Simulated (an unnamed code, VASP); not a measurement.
**CuMo5 (Mo(110), 5 layers, one monolayer of Cu on longbridge sites) in two plane-wave programs**

One calculation is typed for both programs; each brings its own data sets. How far apart do they land? Of the first pair: The structure shown is the start of the unnamed-code relaxation below; VASP solves that cell, so the two are compared at the walk's first step.

Method: plane waves, with VASP 6.6.1 beside it; PBE, in the unnamed code.

## 1. Set-up

The cell holds 6 atoms: 5 Mo and 1 Cu. Cell: a = 2.728 Å, b = 2.728 Å, c = 27.910 Å, α = 90.0°, β = 90.0°, γ = 70.5°. Vacuum lies along c.

Structure file:

```cif
data_structure
_symmetry_space_group_name_H-M 'P 1'
_symmetry_Int_Tables_number 1
_cell_length_a 2.7280
_cell_length_b 2.7280
_cell_length_c 27.9095
_cell_angle_alpha 90.000
_cell_angle_beta 90.000
_cell_angle_gamma 70.529
_cell_volume 195.82
loop_
_atom_site_label
_atom_site_type_symbol
_atom_site_fract_x
_atom_site_fract_y
_atom_site_fract_z
_atom_site_occupancy
Mo1 Mo 0.00000 0.00000 0.29739 1
Mo2 Mo 0.50000 0.50000 0.37720 1
Mo3 Mo 0.00000 0.00000 0.45700 1
Mo4 Mo 0.50000 0.50000 0.53681 1
Mo5 Mo 0.00000 0.00000 0.61662 1
Cu6 Cu 0.50000 0.50000 0.70215 1
```

## 2. The unnamed code: relaxation, PBE

The unnamed code runs on its default PAW (the set named soft_2) files.

The two programs are compared at the cell with which this relaxation starts, whose forces are those of its first step.

Input file input.yaml:

```yaml
crystal:
  lattice:
    - [2.2273863607, -1.575, 0.0]
    - [2.2273863607, 1.575, 0.0]
    - [0.0, 0.0, 27.909545443]
  atoms:
    - { symbol: Mo, position: [0.0, 0.0, 0.2973892935] }
    - { symbol: Mo, position: [0.5, 0.5, 0.3771966255] }
    - { symbol: Mo, position: [0.0, 0.0, 0.4570039576] }
    - { symbol: Mo, position: [0.5, 0.5, 0.5368112896] }
    - { symbol: Mo, position: [0.0, 0.0, 0.6166186217] }
    - { symbol: Cu, position: [0.5, 0.5, 0.7021539669] }
kpoints:
  mp_grid: { grid: [10, 10, 1] }
hamiltonian:
  xc: pbe
scf:
  occupations: { method: fermi_dirac, width: 0.1 }
  convergence: { dr2_threshold: 1.0e-08 }
efield:
  axis: 3
  dipole_correction: true
  ramp_position: 0.97
  ramp_width: 0.04
relax:
  f_tol: 0.01
  constraints: [{ sites: [0, 1, 2] }]
output:
  write_potential: true
  write_density: true
  volumetric_format: npy
```

Launch:

```console
$ dft run input.yaml --threads 4 --pin off --max-ram 8192MiB --backend cpu --events-out ev --progress --plain --runs-dir out
```

Numbers of over 12 decimals in the logs are rounded to 6 here.

The program printed:

```text
Engine: dft, aarch64-unknown-linux-gnu
Pseudopotentials: kind: paw
Pseudopotential: Mo, paw, valence charge 14, recommended cutoff 420 eV (normal), Mo.paw
Pseudopotential: Cu, paw, valence charge 19, recommended cutoff 420 eV (normal), Cu.paw
Functional definition: PBE
  parameter kappa = 0.804
  parameter beta = 0.066725
  exchange = pbe_x(kappa = kappa, mu = beta*pi^2/3)
  correlation = pbe_c(beta = beta)
Crystal: 6 atoms, lattice volume = 195.821 Å³
Basis set: ecut = 420 eV, 3911 PW (Γ), exchange–correlation on 40×40×384 points (8 copies of the dense FFT grid, shifted against one another)
Bands: 54, of which v1, the nominal top of the filled ones, is band 45 counted from 1 (44 counted from 0)
Symmetry: 4 space group operations
Space group: Cmm2 (ITA 35), of the structure as read, at distance tolerance 5.8e-5 Å
k-points: 31 of 100
Non-local potential: Mo, projectors of the file, l = 0: 3, l = 1: 2, l = 2: 2, l = 3: 1
Non-local potential: Cu, projectors of the file, l = 0: 3, l = 1: 2, l = 2: 3, l = 3: 1
PAW form: soft (Blöchl's): semilocal exchange-correlation on the pseudo side does not see the compensation charge
PAW one-centre angular grid: Mo, 590 points (default); XC on 64 Gauss nodes
PAW one-centre angular grid: Cu, 590 points (default); XC on 64 Gauss nodes
Initial density: superposition of atomic densities (neutral atoms: chi_scale 0, normalization atom), corrected by the library's trained network
Initial wavefunctions: pseudopotential atomic-orbital guess
Functional: x = pbe(κ = 0.804, μ = 0.219515), c = pbe(β = 0.066725)
SCF iter   1: F=—  HF=-31402.935006 eV  |F-HF|=—  |Δ(HF+E_count)|=         —  Δρ=7.50e-3  dr2=3.30e0  ethr=1.77e-3  p=0.017 e·Å  D=1.58e-2 V/Å  ΔV_dip=-0.44 eV  dr2_dipole=2.15e0  V_vac-E_F(+/−)=4.49/4.93 eV  ⟨swp⟩=8.0  Hψ=7621  notcnv=0
efield: sawtooth ramp at fractional position 0.9700 (set: `efield.ramp_position`, or a place that a band, a saddle search or an elastic batch's reference lends), width 0.0400; the density the first Hamiltonian is built on has a dipole p = 0.017 e·Å; the dipole correction subtracts the counter field D = 1.58e-2 V/Å, which shifts the + side's vacuum level by -0.44 eV against the − side's; the planar-averaged density in the ramp window peaks in size at 2.3e-5 e/Å³
preconditioner: auto → LDOS  [metal: Δε(μ)=0.008 eV  Ē_g=4.178 eV  σ=0.100 eV  W_gap=0.02  n_scr=20 (ndim 8)  ℏωp=17.0 eV  f_vac=0.472  D(μ)=4.61/eV (n_scr^D=18)  β→1.0]
SCF iter   2: F=—  HF=-31402.900164 eV  |F-HF|=—  |Δ(HF+E_count)|=   3.48e-2  Δρ=2.66e-3  dr2=1.24e-1  ethr=1.77e-3  p=0.004 e·Å  D=3.94e-3 V/Å  ΔV_dip=-0.11 eV  dr2_dipole=5.52e-2  V_vac-E_F(+/−)=4.55/4.66 eV  ⟨swp⟩=1.0  Hψ=1954  notcnv=0
SCF iter   3: F=—  HF=-31402.897853 eV  |F-HF|=—  |Δ(HF+E_count)|=   2.31e-3  Δρ=9.88e-4  dr2=3.12e-3  ethr=1.39e-4  p=0.007 e·Å  D=6.92e-3 V/Å  ΔV_dip=-0.19 eV  dr2_dipole=6.29e-4  V_vac-E_F(+/−)=4.51/4.70 eV  ⟨swp⟩=1.6  Hψ=1751  notcnv=0
SCF iter   4: F=—  HF=-31402.897545 eV  |F-HF|=—  |Δ(HF+E_count)|=   3.08e-4  Δρ=9.44e-4  dr2=1.09e-3  ethr=3.51e-6  p=0.008 e·Å  D=7.53e-3 V/Å  ΔV_dip=-0.21 eV  dr2_dipole=4.55e-5  V_vac-E_F(+/−)=4.47/4.68 eV  ⟨swp⟩=3.0  Hψ=2985  notcnv=0
SCF iter   5: F=—  HF=-31402.897399 eV  |F-HF|=—  |Δ(HF+E_count)|=   1.46e-4  Δρ=1.26e-4  dr2=4.53e-5  ethr=1.23e-6  p=0.008 e·Å  D=7.41e-3 V/Å  ΔV_dip=-0.21 eV  dr2_dipole=4.53e-6  V_vac-E_F(+/−)=4.48/4.68 eV  ⟨swp⟩=2.2  Hψ=2722  notcnv=0
SCF iter   6: F=—  HF=-31402.897408 eV  |F-HF|=—  |Δ(HF+E_count)|=   8.82e-6  Δρ=5.57e-5  dr2=1.61e-5  ethr=5.09e-8  p=0.008 e·Å  D=7.75e-3 V/Å  ΔV_dip=-0.22 eV  dr2_dipole=7.06e-6  V_vac-E_F(+/−)=4.46/4.68 eV  ⟨swp⟩=2.9  Hψ=2586  notcnv=0
SCF iter   7: F=—  HF=-31402.897422 eV  |F-HF|=—  |Δ(HF+E_count)|=   1.41e-5  Δρ=1.71e-5  dr2=1.39e-6  ethr=1.81e-8  p=0.009 e·Å  D=7.94e-3 V/Å  ΔV_dip=-0.22 eV  dr2_dipole=5.46e-7  V_vac-E_F(+/−)=4.45/4.68 eV  ⟨swp⟩=2.0  Hψ=2176  notcnv=0
SCF iter   8: F=—  HF=-31402.897703 eV  |F-HF|=—  |Δ(HF+E_count)|=   2.81e-4  Δρ=4.24e-6  dr2=1.00e-7  ethr=1.57e-9  p=0.009 e·Å  D=8.02e-3 V/Å  ΔV_dip=-0.22 eV  dr2_dipole=2.24e-9  V_vac-E_F(+/−)=4.45/4.68 eV  ⟨swp⟩=2.4  Hψ=2710  notcnv=0
SCF iter   9: F=—  HF=-31402.897703 eV  |F-HF|=—  |Δ(HF+E_count)|=   1.93e-7  Δρ=1.72e-6  dr2=1.12e-8  ethr=1.12e-11  p=0.009 e·Å  D=8.04e-3 V/Å  ΔV_dip=-0.22 eV  dr2_dipole=7.77e-10  V_vac-E_F(+/−)=4.45/4.68 eV  ⟨swp⟩=10.5  Hψ=12246  notcnv=0
SCF iter  10: F=-31402.897703 eV  HF=-31402.897703 eV  |F-HF|=6.24e-9  |Δ(HF+E_count)|=   9.41e-8  Δρ=5.94e-7  dr2=9.24e-10  ethr=1.12e-11  p=0.009 e·Å  D=8.04e-3 V/Å  ΔV_dip=-0.22 eV  dr2_dipole=1.01e-11  V_vac-E_F(+/−)=4.45/4.67 eV  ⟨swp⟩=9.3  Hψ=10636  notcnv=0
SCF 1 converged in 10 iterations: F = -31402.897703 eV  dr2 = 9.24e-10
  greatest PAW one-centre occupation: 1.000 electrons in one spin orbital (limit 2), on the Cu atom at site 5 (counted from 0), in its partial waves of l = 0
[...]
preconditioner: auto → LDOS  [metal: Δε(μ)=0.020 eV  Ē_g=4.275 eV  σ=0.100 eV  W_gap=0.05  n_scr=20 (ndim 8)  ℏωp=17.0 eV  f_vac=0.487  D(μ)=5.09/eV (n_scr^D=18)  β→1.0]
SCF iter   2: F=—  HF=-31403.093470 eV  |F-HF|=—  |Δ(HF+E_count)|=   3.82e-3  Δρ=2.70e-3  dr2=1.63e-2  ethr=7.29e-5  p=0.015 e·Å  D=1.43e-2 V/Å  ΔV_dip=-0.40 eV  dr2_dipole=3.07e-3  V_vac-E_F(+/−)=4.29/4.68 eV  ⟨swp⟩=2.0  Hψ=3376  notcnv=0  defer=1
SCF iter   3: F=—  HF=-31403.094404 eV  |F-HF|=—  |Δ(HF+E_count)|=   9.34e-4  Δρ=3.91e-3  dr2=2.16e-2  ethr=1.83e-5  p=0.012 e·Å  D=1.14e-2 V/Å  ΔV_dip=-0.32 eV  dr2_dipole=1.96e-3  V_vac-E_F(+/−)=4.37/4.68 eV  ⟨swp⟩=2.9  Hψ=3228  notcnv=0  defer=1
SCF iter   4: F=—  HF=-31403.091304 eV  |F-HF|=—  |Δ(HF+E_count)|=   3.10e-3  Δρ=8.28e-4  dr2=1.05e-3  ethr=1.83e-5  p=0.013 e·Å  D=1.19e-2 V/Å  ΔV_dip=-0.33 eV  dr2_dipole=4.88e-5  V_vac-E_F(+/−)=4.35/4.68 eV  ⟨swp⟩=2.0  Hψ=2115  notcnv=0  defer=1
SCF iter   5: F=—  HF=-31403.091131 eV  |F-HF|=—  |Δ(HF+E_count)|=   1.72e-4  Δρ=3.54e-4  dr2=1.91e-4  ethr=1.18e-6  p=0.013 e·Å  D=1.21e-2 V/Å  ΔV_dip=-0.34 eV  dr2_dipole=1.46e-5  V_vac-E_F(+/−)=4.34/4.68 eV  ⟨swp⟩=2.0  Hψ=2377  notcnv=0  defer=1
SCF iter   6: F=—  HF=-31403.091112 eV  |F-HF|=—  |Δ(HF+E_count)|=   1.91e-5  Δρ=3.62e-5  dr2=9.66e-6  ethr=2.14e-7  p=0.013 e·Å  D=1.21e-2 V/Å  ΔV_dip=-0.34 eV  dr2_dipole=8.50e-7  V_vac-E_F(+/−)=4.34/4.68 eV  ⟨swp⟩=2.0  Hψ=2268  notcnv=0  defer=1
SCF iter   7: F=—  HF=-31403.091400 eV  |F-HF|=—  |Δ(HF+E_count)|=   2.88e-4  Δρ=1.24e-5  dr2=2.44e-6  ethr=1.09e-8  p=0.013 e·Å  D=1.21e-2 V/Å  ΔV_dip=-0.34 eV  dr2_dipole=5.49e-7  V_vac-E_F(+/−)=4.34/4.68 eV  ⟨swp⟩=2.0  Hψ=2375  notcnv=0  defer=1
SCF iter   8: F=—  HF=-31403.091401 eV  |F-HF|=—  |Δ(HF+E_count)|=   7.97e-7  Δρ=2.59e-6  dr2=4.74e-8  ethr=2.74e-9  p=0.013 e·Å  D=1.21e-2 V/Å  ΔV_dip=-0.34 eV  dr2_dipole=2.23e-9  V_vac-E_F(+/−)=4.34/4.68 eV  ⟨swp⟩=1.8  Hψ=1940  notcnv=0  defer=1
SCF iter   9: F=-31403.091401 eV  HF=-31403.091401 eV  |F-HF|=5.56e-8  |Δ(HF+E_count)|=   5.24e-8  Δρ=8.97e-7  dr2=2.48e-9  ethr=1.12e-11  p=0.013 e·Å  D=1.21e-2 V/Å  ΔV_dip=-0.34 eV  dr2_dipole=8.49e-10  V_vac-E_F(+/−)=4.34/4.68 eV  ⟨swp⟩=10.6  Hψ=12259  notcnv=0
SCF 4 converged in 9 iterations: F = -31403.091401 eV  dr2 = 2.48e-9
relax step   4: F+E_penalty+E_count = -31403.09140123 eV  Δ(F+E_penalty+E_count) = -3.800e-3 eV  max|allowed force component| = 3.809e-3 eV/Å  Δτ_max = 0.0494 Å  (9 SCF iters, accepted)
NSCF: frozen V_eff on 31 k-points
the band table was solved once a step of the walk had ended and its energy, with any forces and stress, was formed, with the checks that follow a solve (7487 applications of the Hamiltonian). They found nothing against the state; the energy, forces and stress were not computed again (output.eigenvalues in the input reference)
WARN: The input density's exchange-correlation potential varies sharply where the density is thin. Do not read a vacuum level from v_tot or v_xc, or from such a field of the output density. On a cell that repeats whose density bears no net charge and no dipole along the vacuum's axis use v_es (v_loc + v_h of the components); under efield.dipole_correction with no amplitude use v_es + v_field, which holds any external [...]
SCF converged after 9 iterations
Free energy (F): -31403.091401 eV
Harris-Foulkes:  -31403.091401 eV  (|F-HF|=5.56e-8)
Internal energy: -31402.923280 eV  (E = F + TS)
E sigma→0 (E₀):  -31403.007340 eV
Entropy (-TS):   -0.168122 eV (-28.020 meV/atom)
Fermi energy:    7.059062 eV
Dipole field:    D = 0.012065 V/Å  (p = 0.013057 e·Å, saw-weighted, corrected)
Work function:   Φ+ = 4.3435 eV   Φ− = 4.6803 eV
Levels:          The Fermi level and band energies are counted from a zero that moves with the ramp; work functions are not
--- Per-component energies (eV) ---
  E_band       = -1788.431216
  E_kinetic    = 2499.632696
  E_local      = -136892.355881  (includes V_loc(G=0)·N_el)
  E_nonlocal   = 1107.151154
  E_hartree    = 66964.694510
  E_xc         = -1003.234766
  E_vxc        = -1255.436311  (∫ρ·V_xc dr)
  E_paw        = -17671.733409  (= ΣΔE_a)
  E_vpaw       = -1176.314185  (= ΣTr[D̂ρ^β])
  E_aug_tail   = 0.000501  (compensation charges beyond the density's cutoff)
  E_efield     = 0.000079  (sawtooth field / dipole correction)
  E_vefield    = -0.505361  (∫n·V_field dr)
  E_ewald      = 53592.921837
  E_smearing   = -0.168122  (= −TS)
  E_closure    = -0.000000  (closes the sum)
  Σ components = -31403.091401   (vs F -31403.091401, Δ=0.00e0)
--- Forces (eV/Å), atoms counted from 1 ---
  atom   1  Mo     0.00000000     0.00000000     0.51594618
  atom   2  Mo    -0.00000000     0.00000000    -0.64791244
  atom   3  Mo     0.00000000     0.00000000     0.12454087
  atom   4  Mo     0.00000000     0.00000000     0.00084743
  atom   5  Mo     0.00000000     0.00000000     0.00380948
  atom   6  Cu     0.00000000     0.00000000     0.00276098
  max |Σ_I F_I| component: 7.49e-6 eV/Å
--- Band table (eV; the first three rows and the last of 31) ---
  k-point 0: bands = [... 41 lower, 5.6486, 5.9157, 6.0593, 6.6522, 6.9976, 7.6192, 8.2335, 8.2732, ... 5 higher]
  k-point 1: bands = [... 41 lower, 5.5664, 5.9282, 6.0413, 6.5226, 6.9858, 7.3891, 7.7329, 8.0668, ... 5 higher]
  k-point 2: bands = [... 41 lower, 5.3766, 5.6288, 6.0574, 6.3936, 6.9730, 7.5513, 8.0015, 8.0371, ... 5 higher]
  k-point 30: bands = [... 41 lower, 7.3960, 7.5726, 7.6905, 8.4089, 8.4987, 8.6784, 8.9865, 10.1152, ... 5 higher]
--- Relaxed structure (4 steps of the walk, 4 accepted, 0 SCFs on fresh bases) ---
  F+E_penalty+E_count = -31403.09140123 eV   max|allowed force component| = 3.809e-3 eV/Å
  atoms:
    - { symbol: Mo, position: [0.0, 0.0, 0.297389] }
    - { symbol: Mo, position: [0.5, 0.5, 0.377197] }
    - { symbol: Mo, position: [0.0, 0.0, 0.457004] }
    - { symbol: Mo, position: [0.5, 0.5, 0.537545] }
    - { symbol: Mo, position: [-2.3574216441718673e-19, -2.3574216441718673e-19, 0.616393] }
    - { symbol: Cu, position: [0.5, 0.5, 0.690201] }
```

Run time: 31 s. Hardware: 4 threads of Arm Neoverse V2, shared host; peak memory 0.67 GiB.

In the SCF lines HF is the Harris–Foulkes energy and dr2 the Hartree energy of the density residual, in eV; the loop may stop once dr2 is under the threshold and the program's other checks hold. Hψ counts applications of the Hamiltonian.

(Continued in part 2 of 2.)

[Lines on the potential files, build, host, timing and source positions are cut from VASP's logs without a mark.]

[Logs are printed without paths, hosts, clocks, repeated set-up lines and the standing remarks that a program may print on its own settings, such as how far it seeks lower states.]

[Hosts, paths, dates, database ids (printed as entryN), source tags and the programs' standing remarks are cut or masked in the printed files.]

[VASP runs that did not converge can be left out without a line of their own.]
